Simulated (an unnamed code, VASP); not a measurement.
Two plane-wave programs on CaZr

File INCAR:

```
ALGO     = Fast           # electronic algorithm
EDIFF    = 1E-6           # SCF threshold, eV
EDIFFG   = -0.04          # ionic threshold
ENCUT    = 600            # plane-wave cutoff, eV
GGA      = PE             # functional
IBRION   = 2              # ionic algorithm
ISIF     = 3              # what is computed and relaxed
ISMEAR   = 0              # smearing method
LASPH    = T              # aspherical terms in the spheres
LCHARG   = F              # write CHGCAR
LREAL    = F              # projectors in reciprocal space
LWAVE    = F              # write WAVECAR
NELM     = 60             # most SCF steps
NSW      = 90             # ionic steps
PREC     = Accurate       # precision mode
SIGMA    = 0.1            # smearing width, eV
```

File KPOINTS:

```
k-points
0
Gamma
  6 6 6
```

File POSCAR:

```
CaZr
1.0
    3.3766771100      0.0000000000      0.0000000000
    0.0000000000      3.3766771100      0.0000000000
    0.0000000000      0.0000000000      3.3766771100
Ca Zr
1 1
Direct
    0.0000000000      0.0000000000      0.0000000000
    0.5000000000      0.5000000000      0.5000000000
```

Input for the unnamed code:

```yaml
crystal:
  lattice:
    - [3.37667711, 0.0, 0.0]
    - [0.0, 3.37667711, 0.0]
    - [0.0, 0.0, 3.37667711]
  atoms:
    - { symbol: Ca, position: [0.0, 0.0, 0.0] }
    - { symbol: Zr, position: [0.5, 0.5, 0.5] }
basis:
  ecutwfc: 420
kpoints:
  mp_grid: { grid: [6, 6, 6] }
hamiltonian:
  xc: pbe
scf:
  occupations: { method: gaussian, width: 0.1 }
  lower_state_search: "off"
output:
  forces: true
  stress: true
  eigenvalues: true
relax:
  adjacent_minimum: "off"
  f_tol: 0.04
  max_steps: 70
  cell: { stress_tol: 0.4 }
```

Change from the starting cell: species swapped into the TaTc type (Pm-3m, No. 221).

Alike in both runs: task relaxation of cell and atoms; functional PBE; k mesh 6 × 6 × 6; occupations gaussian, width 0.1 eV; no spin polarisation.

```csv
,VASP,unnamed code
version,VASP 6.6.1,unnamed code
potentials or method,"VASP PAW PBE potentials, release 64 (Ca_sv, Zr_sv)","scalar-relativistic, plane waves, PAW"
plane-wave cutoff (eV),600,420
valence electrons in the cell,22,22
```

The unnamed code gave:

- gap on the k mesh at the Fermi level, each at its own relaxed structure (eV): none
- relaxed volume (Å³/atom): 28.69
- relaxed cell length with the largest relative difference (Å): 3.857
- energy change over the relaxation (meV/atom): -750

Estimate VASP's values.

gap on the k mesh at the Fermi level, each at its own relaxed structure (eV): none; relaxed volume (Å³/atom): 29.01; relaxed cell length with the largest relative difference (Å): 3.871; energy change over the relaxation (meV/atom): -756.

A gap of «none» marks a metal or a gap that the smearing closes.

Caveats: the volume moved by over 15 %.

How long it took:

- unnamed code: 4.8 s of wall time on 1 thread of an Arm Neoverse V2, started by `dft run input.yaml --threads 1 --pin off --max-ram 2048MiB --backend cpu --events-out ev --progress --plain --runs-dir out`.

Each run was timed once on a shared host, so it is rough. The unnamed code's time covers its whole relaxation, of 6 steps. The unnamed code was a development build.
